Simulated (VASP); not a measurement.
A periodic (001) film of SiC (zinc blende) strained in plane along one face diagonal of the cubic cell (not a cube edge), with the other in-plane diagonal held at its unstrained length, normal axis and ions relaxed with LDA. Gaps from LDA in VASP (PAW), over mesh and path in the film cell's folded zone.

```
strain (%)  gap (eV)
----------  --------
-1             1.187
+1             1.186
```

**Question.** Take the line through the two rows and predict the gap at +2 %.

**Answer.** The two gaps are all but equal, so the line is nearly flat and gives 1.19 eV. The run gave 1.09 eV, -0.10 eV from the line, because the two rows lie on either side of a maximum. The unstrained cell has a gap of 1.28 eV, and strain of either sign splits the degenerate band edges and narrows it, so a line across zero strain says nothing about the slope on either side.

Runs of the series that failed, ran out of time, didn't relax or are held back are left out.

The compound is SiC in the zinc blende structure.
